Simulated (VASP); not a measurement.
Computed with PBEsol GGA, VASP's PBE PAW potentials (set 64) (plane waves; VASP).

The input files of a VASP run:

KPOINTS:
```
K-points
0
G
14 14 8
0 0 0
```

### INCAR
```
SYSTEM = Re
PREC = Accurate
ENCUT = 480
EDIFF = 1E-7
NELM = 100
ALGO = Normal
LREAL = .FALSE.
LASPH = .TRUE.
ISMEAR = 1
SIGMA = 0.1
GGA = PS
LMAXMIX = 6
LWAVE = .FALSE.
LCHARG = .FALSE.
ISIF = 3
IBRION = 2
NSW = 40
EDIFFG = -0.01
PSTRESS = 200
```

### POSCAR
```
Re
1.0
  1.3541739537  -2.3454979788   0.0000000000
  1.3541739537   2.3454979788   0.0000000000
  0.0000000000   0.0000000000   4.3819743320
Re
2
Cart
  1.3541739537   0.7818342233   1.0954935830
  1.3541739537  -0.7818342233   3.2864807490
```

POTCAR, in this order: Re (PBE.64 set). Program: vasp_std.

Unless said otherwise, spin-orbit coupling is left out, though it shifts the bands of the heavy elements here.

Q: Predict the energy per atom (σ→0, without the pV term), band gap (on the k-mesh).

A: 
| Property | Value |
|---|---|
| energy per atom (σ→0) | -13331 meV/atom |
| band gap (on the k-mesh) | none (metal, semimetal or under 0.01 eV) |

### OSZICAR
```
...
DAV:   7    -0.266745792846E+02    0.38156E+00   -0.75281E-01  5028   0.247E+01    0.456E-01
DAV:   8    -0.266631507540E+02    0.11429E-01   -0.84265E-03  4856   0.779E-01    0.132E-01
DAV:   9    -0.266622399701E+02    0.91078E-03   -0.58154E-04  4940   0.230E-01    0.481E-02
DAV:  10    -0.266622390666E+02    0.90356E-06   -0.73544E-05  4260   0.110E-01    0.793E-03
DAV:  11    -0.266622394012E+02   -0.33464E-06   -0.11947E-06  4088   0.236E-02    0.303E-03
DAV:  12    -0.266622391612E+02    0.24001E-06   -0.70565E-08  2476   0.704E-03    0.711E-04
DAV:  13    -0.266622391659E+02   -0.47582E-08   -0.24134E-08  2295   0.589E-03
   1 F= -.23187448E+02 E0= -.23187607E+02  d E =-.231874E+02
```

The compound is Re in the hcp structure. It was relaxed first under an external pressure of 20 GPa. With PSTRESS set, F and E0 in the last line of OSZICAR include the pV term, and the energy in the table doesn't.
